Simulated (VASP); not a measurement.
These are PBE GGA, VASP's PBE PAW potentials (set 64) (plane waves; VASP 6.6.1) values and carry that method's errors.

A VASP calculation is set up with these files.

POSCAR:
```
AlZn35O36
1
    4.9323206900    -8.5430313936     0.0000000000
    4.9323206900     8.5430313936     0.0000000000
    0.0000000000     0.0000000000    10.5847753959
Zn O Al
35 36 1
Direct
  0.2222220000   0.1111110000   0.2500000000
  0.1111110000   0.2222220000   0.0000000000
  0.2222220000   0.1111110000   0.7500000000
  0.1111110000   0.2222220000   0.5000000000
  0.2222220000   0.4444440000   0.2500000000
  0.1111110000   0.5555560000   0.0000000000
  0.2222220000   0.4444440000   0.7500000000
  0.1111110000   0.5555560000   0.5000000000
  0.2222220000   0.7777780000   0.2500000000
  0.1111110000   0.8888890000   0.0000000000
  0.2222220000   0.7777780000   0.7500000000
  0.1111110000   0.8888890000   0.5000000000
  0.5555560000   0.1111110000   0.2500000000
  0.4444440000   0.2222220000   0.0000000000
  0.5555560000   0.1111110000   0.7500000000
  0.4444440000   0.2222220000   0.5000000000
  0.5555560000   0.4444440000   0.2500000000
  0.4444440000   0.5555560000   0.0000000000
  0.5555560000   0.4444440000   0.7500000000
  0.5555560000   0.7777780000   0.2500000000
  0.4444440000   0.8888890000   0.0000000000
  0.5555560000   0.7777780000   0.7500000000
  0.4444440000   0.8888890000   0.5000000000
  0.8888890000   0.1111110000   0.2500000000
  0.7777780000   0.2222220000   0.0000000000
  0.8888890000   0.1111110000   0.7500000000
  0.7777780000   0.2222220000   0.5000000000
  0.8888890000   0.4444440000   0.2500000000
  0.7777780000   0.5555560000   0.0000000000
  0.8888890000   0.4444440000   0.7500000000
  0.7777780000   0.5555560000   0.5000000000
  0.8888890000   0.7777780000   0.2500000000
  0.7777780000   0.8888890000   0.0000000000
  0.8888890000   0.7777780000   0.7500000000
  0.7777780000   0.8888890000   0.5000000000
  0.2222220000   0.1111110000   0.4410000000
  0.1111110000   0.2222220000   0.1910000000
  0.2222220000   0.1111110000   0.9410000000
  0.1111110000   0.2222220000   0.6910000000
  0.2230370000   0.4445880000   0.4365480000
  0.1111110000   0.5555560000   0.1910000000
  0.2222220000   0.4444440000   0.9410000000
  0.1111110000   0.5555560000   0.6910000000
  0.2222220000   0.7777780000   0.4410000000
  0.1111110000   0.8888890000   0.1910000000
  0.2222220000   0.7777780000   0.9410000000
  0.1111110000   0.8888890000   0.6910000000
  0.5555560000   0.1111110000   0.4410000000
  0.4444440000   0.2222220000   0.1910000000
  0.5555560000   0.1111110000   0.9410000000
  0.4444440000   0.2222220000   0.6910000000
  0.5520270000   0.4441260000   0.4382520000
  0.4444440000   0.5555560000   0.1910000000
  0.5555560000   0.4444440000   0.9410000000
  0.4470010000   0.5578400000   0.6929260000
  0.5553270000   0.7725700000   0.4416310000
  0.4444440000   0.8888890000   0.1910000000
  0.5555560000   0.7777780000   0.9410000000
  0.4444440000   0.8888890000   0.6910000000
  0.8888890000   0.1111110000   0.4410000000
  0.7777780000   0.2222220000   0.1910000000
  0.8888890000   0.1111110000   0.9410000000
  0.7777780000   0.2222220000   0.6910000000
  0.8888890000   0.4444440000   0.4410000000
  0.7777780000   0.5555560000   0.1910000000
  0.8888890000   0.4444440000   0.9410000000
  0.7777780000   0.5555560000   0.6910000000
  0.8888890000   0.7777780000   0.4410000000
  0.7777780000   0.8888890000   0.1910000000
  0.8888890000   0.7777780000   0.9410000000
  0.7777780000   0.8888890000   0.6910000000
  0.4398020000   0.5552580000   0.4992950000
```

File KPOINTS:
```
Automatic mesh
0
Gamma
1 1 1
0 0 0
```

INCAR:
```
! general
SYSTEM   =  AlZn35O36
PREC     =  Normal
ENCUT    =  400   ! plane-wave cut-off (eV)
LREAL    =  Auto   ! projection in real space or not
LASPH    =  T
ISYM     =  0
NELECT   =  640.0

! electronic loop
EDIFF    =  1E-5
NELM     =  100   ! most electronic steps
NELMIN   =  4
ALGO     =  Fast   ! Davidson, then RMM-DIIS
LMAXMIX  =  4

! smearing
ISMEAR   =  0   ! Gaussian
SIGMA    =  0.05

! functional
GGA      =  PE   ! PBE

! ions
IBRION   =  2
NSW      =  60
ISIF     =  2   ! forces and stress, cell fixed
EDIFFG   =  -0.03

! output
LWAVE    =  F
LCHARG   =  F
```

POTCAR, in this order: Zn O Al (PBE.64 set). Program: vasp_gam.

The run wrote:

File OSZICAR:
```
...
RMM:   3    -0.325034522999E+03   -0.25703E-02   -0.10149E-01   771   0.601E-01    0.419E-01
RMM:   4    -0.325033090759E+03    0.14322E-02   -0.13225E-02   805   0.228E-01    0.259E-01
RMM:   5    -0.325032527788E+03    0.56297E-03   -0.28746E-03   769   0.114E-01    0.107E-01
RMM:   6    -0.325032565666E+03   -0.37878E-04   -0.10154E-03   768   0.553E-02    0.574E-02
RMM:   7    -0.325032541764E+03    0.23902E-04   -0.18107E-04   746   0.298E-02    0.273E-02
RMM:   8    -0.325032549462E+03   -0.76983E-05   -0.84074E-05   615   0.131E-02
   4 F= -.32503255E+03 E0= -.32503255E+03  d E =-.722539E-01
       N       E                     dE             d eps       ncg     rms          rms(c)
DAV:   1    -0.325032526222E+03    0.15542E-04   -0.16229E-01   840   0.733E-01    0.752E-02
RMM:   2    -0.325032883273E+03   -0.35705E-03   -0.40910E-03   770   0.110E-01    0.512E-02
RMM:   3    -0.325032887440E+03   -0.41674E-05   -0.42962E-04   746   0.393E-02    0.280E-02
RMM:   4    -0.325032880329E+03    0.71105E-05   -0.52972E-05   570   0.143E-02
   5 F= -.32503288E+03 E0= -.32503288E+03  d E =-.725848E-01
       N       E                     dE             d eps       ncg     rms          rms(c)
DAV:   1    -0.325044992531E+03   -0.12105E-01   -0.87603E+00   800   0.539E+00    0.429E-01
RMM:   2    -0.325052419761E+03   -0.74272E-02   -0.10553E-01   768   0.667E-01    0.299E-01
RMM:   3    -0.325052151859E+03    0.26790E-03   -0.10810E-02   769   0.221E-01    0.172E-01
RMM:   4    -0.325051738995E+03    0.41286E-03   -0.23250E-03   777   0.953E-02    0.899E-02
RMM:   5    -0.325051647294E+03    0.91701E-04   -0.61321E-04   769   0.524E-02    0.293E-02
RMM:   6    -0.325051649988E+03   -0.26941E-05   -0.16833E-04   730   0.230E-02    0.158E-02
RMM:   7    -0.325051649062E+03    0.92585E-06   -0.32647E-05   524   0.118E-02
   6 F= -.32505165E+03 E0= -.32505165E+03  d E =-.187687E-01
       N       E                     dE             d eps       ncg     rms          rms(c)
DAV:   1    -0.325051829398E+03   -0.17941E-03   -0.16340E-01   872   0.734E-01    0.592E-02
RMM:   2    -0.325051969578E+03   -0.14018E-03   -0.19968E-03   768   0.925E-02    0.418E-02
RMM:   3    -0.325051963632E+03    0.59461E-05   -0.21213E-04   744   0.313E-02    0.239E-02
RMM:   4    -0.325051956503E+03    0.71285E-05   -0.46807E-05   570   0.142E-02
   7 F= -.32505196E+03 E0= -.32505196E+03  d E =-.190762E-01
       N       E                     dE             d eps       ncg     rms          rms(c)
DAV:   1    -0.325051760030E+03    0.20360E-03   -0.26869E+00   800   0.312E+00    0.300E-01
RMM:   2    -0.325057347399E+03   -0.55874E-02   -0.60413E-02   768   0.505E-01    0.205E-01
RMM:   3    -0.325057685948E+03   -0.33855E-03   -0.74029E-03   768   0.187E-01    0.105E-01
RMM:   4    -0.325057646395E+03    0.39553E-04   -0.79803E-04   776   0.671E-02    0.725E-02
RMM:   5    -0.325057611146E+03    0.35249E-04   -0.20750E-04   757   0.348E-02    0.347E-02
RMM:   6    -0.325057616916E+03   -0.57703E-05   -0.69360E-05   682   0.154E-02
   8 F= -.32505762E+03 E0= -.32505762E+03  d E =-.566041E-02
       N       E                     dE             d eps       ncg     rms          rms(c)
DAV:   1    -0.325051831964E+03    0.57792E-02   -0.30954E+00   784   0.335E+00    0.324E-01
RMM:   2    -0.325058360295E+03   -0.65283E-02   -0.70416E-02   768   0.544E-01    0.226E-01
RMM:   3    -0.325058754047E+03   -0.39375E-03   -0.86069E-03   768   0.201E-01    0.116E-01
RMM:   4    -0.325058706226E+03    0.47821E-04   -0.92056E-04   776   0.716E-02    0.817E-02
RMM:   5    -0.325058664180E+03    0.42046E-04   -0.24515E-04   762   0.374E-02    0.383E-02
RMM:   6    -0.325058671217E+03   -0.70373E-05   -0.79741E-05   695   0.167E-02
   9 F= -.32505867E+03 E0= -.32505867E+03  d E =-.671471E-02
       N       E                     dE             d eps       ncg     rms          rms(c)
DAV:   1    -0.325058469432E+03    0.19475E-03   -0.21629E-01   848   0.884E-01    0.810E-02
RMM:   2    -0.325058893667E+03   -0.42424E-03   -0.46019E-03   769   0.139E-01    0.548E-02
RMM:   3    -0.325058919824E+03   -0.26158E-04   -0.56513E-04   754   0.515E-02    0.269E-02
RMM:   4    -0.325058916773E+03    0.30508E-05   -0.57958E-05   660   0.177E-02
  10 F= -.32505892E+03 E0= -.32505892E+03  d E =-.696027E-02
       N       E                     dE             d eps       ncg     rms          rms(c)
DAV:   1    -0.325058316203E+03    0.60362E-03   -0.14919E+00   800   0.232E+00    0.190E-01
RMM:   2    -0.325060723451E+03   -0.24072E-02   -0.26837E-02   771   0.322E-01    0.110E-01
RMM:   3    -0.325060814347E+03   -0.90895E-04   -0.31220E-03   768   0.118E-01    0.626E-02
RMM:   4    -0.325060793580E+03    0.20767E-04   -0.34949E-04   763   0.412E-02    0.418E-02
RMM:   5    -0.325060780534E+03    0.13046E-04   -0.94497E-05   692   0.210E-02    0.142E-02
RMM:   6    -0.325060782639E+03   -0.21054E-05   -0.25235E-05   505   0.101E-02
  11 F= -.32506078E+03 E0= -.32506078E+03  d E =-.186587E-02
       N       E                     dE             d eps       ncg     rms          rms(c)
DAV:   1    -0.325060603666E+03    0.17687E-03   -0.12808E-01   840   0.682E-01    0.567E-02
RMM:   2    -0.325060816918E+03   -0.21325E-03   -0.23633E-03   771   0.953E-02    0.342E-02
RMM:   3    -0.325060824725E+03   -0.78066E-05   -0.27259E-04   749   0.350E-02    0.198E-02
RMM:   4    -0.325060822844E+03    0.18808E-05   -0.32872E-05   537   0.129E-02
  12 F= -.32506082E+03 E0= -.32506082E+03  d E =-.190607E-02
       N       E                     dE             d eps       ncg     rms          rms(c)
DAV:   1    -0.325060585155E+03    0.23957E-03   -0.84718E-01   808   0.176E+00    0.130E-01
RMM:   2    -0.325061732500E+03   -0.11473E-02   -0.12665E-02   768   0.229E-01    0.821E-02
RMM:   3    -0.325061782248E+03   -0.49748E-04   -0.14833E-03   769   0.828E-02    0.455E-02
RMM:   4    -0.325061772105E+03    0.10143E-04   -0.16186E-04   737   0.290E-02    0.303E-02
RMM:   5    -0.325061766029E+03    0.60761E-05   -0.49755E-05   619   0.158E-02
  13 F= -.32506177E+03 E0= -.32506177E+03  d E =-.943185E-03
       N       E                     dE             d eps       ncg     rms          rms(c)
DAV:   1    -0.325061143671E+03    0.62843E-03   -0.39646E-01   808   0.120E+00    0.916E-02
RMM:   2    -0.325061684929E+03   -0.54126E-03   -0.59590E-03   768   0.157E-01    0.586E-02
RMM:   3    -0.325061711568E+03   -0.26639E-04   -0.70550E-04   767   0.569E-02    0.310E-02
RMM:   4    -0.325061707973E+03    0.35945E-05   -0.75864E-05   679   0.193E-02
  14 F= -.32506171E+03 E0= -.32506171E+03  d E =-.885129E-03
       N       E                     dE             d eps       ncg     rms          rms(c)
DAV:   1    -0.325061642021E+03    0.69547E-04   -0.10956E-01   800   0.633E-01    0.438E-02
RMM:   2    -0.325061805041E+03   -0.16302E-03   -0.17750E-03   768   0.871E-02    0.265E-02
RMM:   3    -0.325061813353E+03   -0.83114E-05   -0.21282E-04   732   0.317E-02    0.164E-02
RMM:   4    -0.325061811965E+03    0.13880E-05   -0.24052E-05   472   0.120E-02
  15 F= -.32506181E+03 E0= -.32506181E+03  d E =-.989121E-03
       N       E                     dE             d eps       ncg     rms          rms(c)
DAV:   1    -0.325061528056E+03    0.28530E-03   -0.53692E-01   816   0.140E+00    0.104E-01
RMM:   2    -0.325062294967E+03   -0.76691E-03   -0.84848E-03   768   0.185E-01    0.599E-02
RMM:   3    -0.325062326577E+03   -0.31609E-04   -0.98971E-04   769   0.677E-02    0.344E-02
RMM:   4    -0.325062320739E+03    0.58375E-05   -0.10427E-04   718   0.231E-02    0.232E-02
RMM:   5    -0.325062316432E+03    0.43068E-05   -0.30365E-05   520   0.123E-02
  16 F= -.32506232E+03 E0= -.32506232E+03  d E =-.504468E-03
```

**OUTCAR**
```
------------------------ aborting loop because EDIFF is reached ----------------------------------------
  FORCE on cell =-STRESS in cart. coord.  units (eV):
  Direction    XX          YY          ZZ          XY          YZ          ZX
  --------------------------------------------------------------------------------------
  Total      -12.4907448    -12.0290023    -14.0886792      0.0083962     -0.0027186     -0.0162414
  in kB      -22.4348912    -21.6055457    -25.3049749      0.0150806     -0.0048830     -0.0291716
  external PRESSURE =     -23.1151373 kB  Pullay stress =       0.0000000 kB
  volume of cell :      892.02
      direct lattice vectors                 reciprocal lattice vectors
     4.932320690 -8.543031394  0.000000000     0.101372160 -0.058527234  0.000000000
     4.932320690  8.543031394  0.000000000     0.101372160  0.058527234  0.000000000
     0.000000000  0.000000000 10.584775396     0.000000000  0.000000000  0.094475316
  FREE ENERGIE OF THE ION-ELECTRON SYSTEM (eV)
  ---------------------------------------------------
  free  energy   TOTEN  =      -325.0623164323 eV

  energy  without entropy=     -325.0623164323  energy(sigma->0) =     -325.06231643

 reached required accuracy - stopping structural energy minimisation
```
(Selected blocks of OUTCAR.)

CONTCAR:
```
AlZn35O36
   1.00000000000000
     4.9323206900000001   -8.5430313935999997    0.0000000000000000
     4.9323206900000001    8.5430313935999997    0.0000000000000000
     0.0000000000000000    0.0000000000000000   10.5847753958999995
  Zn              O               Al
    35    36     1
Direct
     0.2219997268985651    0.1106877120686943    0.2499626452138181
     0.1114382271757467    0.2227669516829799    0.0010786640381851
     0.2220746537425352    0.1108305929485898    0.7512554104019257
     0.1110487504574643    0.2209736297621207    0.5010573340359957
     0.2229240758742120    0.4448379777503467    0.2505350705355927
     0.1113934179134976    0.5553428489487505    0.0010852504759866
     0.2214073536555985    0.4441096685288625    0.7499148149798339
     0.1109158722528173    0.5566745141124835    0.5010410780277669
     0.2219873225084067    0.7779516169963726    0.2499865875967391
     0.1110912476569707    0.8888833579656823    0.0002188083547873
     0.2221156642044912    0.7779331128942144    0.7513008932451815
     0.1109381181830812    0.8887045671319123    0.5004988493322027
     0.5560914509258438    0.1113556360886553    0.2499362754153955
     0.4446897146598754    0.2227680981362668    0.0011330757428328
     0.5553898643552873    0.1110183822939843    0.7512122868904726
     0.4430625697651714    0.2208209145619354    0.5010615631313018
     0.5549739429881211    0.4448215258988957    0.2506186534466516
     0.4444724517960034    0.5555863955766099    0.0012084806446347
     0.5557934186661325    0.4440536975904220    0.7498915289988957
     0.5550741650096332    0.7768552539015291    0.2506633379443018
     0.4447095889634279    0.8885678481249396    0.0011730915493222
     0.5558337226333214    0.7784002885116221    0.7498481983531967
     0.4431507143081153    0.8887925764585436    0.5010727151517640
     0.8885825524756100    0.1112869045989136    0.2499447321203227
     0.7777771301740790    0.2222394320564279    0.0002777670627553
     0.8889398709496514    0.1109657717614816    0.7511733342558912
     0.7777416145464231    0.2221756041660552    0.5018835806666339
     0.8885219288434173    0.4439206694363151    0.2499183017530716
     0.7771752773034887    0.5552914436267400    0.0011512836016477
     0.8889182811207491    0.4446328739113261    0.7511174717902965
     0.7785802370572082    0.5565694142396843    0.5010550719656885
     0.8892857201718368    0.7779059799302765    0.2500034863138303
     0.7771923149071321    0.8885414223507119    0.0011571226502039
     0.8891147163967661    0.7778675245114789    0.7513617577563562
     0.7788300916058701    0.8887111271402829    0.5011126875140671
     0.2224492616666407    0.1116756370925312    0.4395662710130430
     0.1117834618455257    0.2238338524551629    0.1917464260674039
     0.2225676091861193    0.1117302475690625    0.9405000424736298
     0.1117487159805302    0.2229896593320632    0.6893658557577360
     0.2431980127579489    0.4549360729807989    0.4461286055217850
     0.1116819701084816    0.5546183093039201    0.1917281404559018
     0.2237229099845296    0.4452254045472908    0.9378598421753567
     0.1116802938506834    0.5555047170195337    0.6893414237410675
     0.2224973225413106    0.7773256402821853    0.4395834775707401
     0.1110756656257098    0.8888657361856568    0.1900660957806731
     0.2225872681433863    0.7775023299716033    0.9405464009339459
     0.1110523717556966    0.8888509957313505    0.6898175499696468
     0.5553401322515267    0.1109402776858188    0.4402386804533106
     0.4453755476506164    0.2238510665182830    0.1918073710239547
     0.5549493801484369    0.1107681802843863    0.9405371444275020
     0.4445647731364214    0.2229572667010608    0.6893601488630366
     0.5446804752548529    0.4548398840726506    0.4461891443340490
     0.4442865194811498    0.5554853661727022    0.1905141988597494
     0.5548021106492411    0.4451549389143809    0.9378517017839713
     0.4442875885853899    0.5555123297528278    0.6712847117031228
     0.5448797427051988    0.7564777904407788    0.4462241818761729
     0.4453478336364985    0.8881558774773778    0.1918568843920930
     0.5547961348782500    0.7762746537160505    0.9378136521292453
     0.4445462022563439    0.8882713916654535    0.6893868076277426
     0.8888397744974101    0.1108725084344852    0.4402627340891104
     0.7777838651135142    0.2222254742342469    0.1901214561995891
     0.8891656219751560    0.1107721537632335    0.9405161347945215
     0.7777727292442145    0.2222170553434449    0.6906602972967281
     0.8887361945031880    0.4445073498236177    0.4402368535181934
     0.7759389188500189    0.5545315464246909    0.1918252614064911
     0.8891701679351962    0.4450480381120934    0.9404641910574620
     0.7769114881920225    0.5554437953394610    0.6893691245756640
     0.8880128646909531    0.7772193617224512    0.4395897070437239
     0.7760592930641148    0.8880690910619101    0.1918477054421406
     0.8882303705607886    0.7774282716479343    0.9405863977681059
     0.7769776274242393    0.8881760256847088    0.6894179367426289
     0.4442360097221419    0.5555003668706892    0.5005282301732896
```

At this cut-off the stress carries a Pulay error, which pulls relaxed volumes low. The cell is charged, with a uniform compensating background. The supercell is sampled at Γ alone, which is coarse: total energies, pressure and levels can be off, energies of defects by several tenths of an eV.

The cell is a supercell with a defect, built from ZnO (wurtzite): Al_Zn, charge -1. Al on a Zn site is a shallow donor, so at this charge two electrons fill the bottom of the conduction band; this is not a bound, negatively charged defect state. The run is not spin-polarised, so no state with unpaired spins was tried.
